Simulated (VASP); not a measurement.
Consider the following.

```
SrTe
1.0
    4.75466     0.00000     0.00000
    0.00000     6.72411     0.00000
    0.00000     0.00000    29.40839
Te Sr
6 6
Direct
  0.50000   0.00000   0.29531
  0.50000   0.00000   0.45832
  0.00000   0.50000   0.37978
  0.50000   0.00000   0.62022
  0.00000   0.50000   0.54168
  0.00000   0.50000   0.70469
  0.50000   0.50000   0.30593
  0.00000   0.00000   0.37333
  0.50000   0.50000   0.46268
  0.00000   0.00000   0.53732
  0.50000   0.50000   0.62667
  0.00000   0.00000   0.69407
```

Method: PBE GGA, VASP's PBE PAW potentials (set 64) (plane waves; VASP). Run with PREC = Normal, 400 eV cut-off, 4×3×1 Γ-centred mesh, Gaussian smearing of 0.050 eV, potentials Te Sr_sv.

**Question.** Predict the energy per atom (σ→0).

**Answer.** 
The energy per atom (σ→0) comes out as -3.944 eV/atom.

Total energies compare only between runs with the same potentials, cut-off and functional.

The cell is a thin slab with vacuum, built from SrTe (rock salt): (110) face.
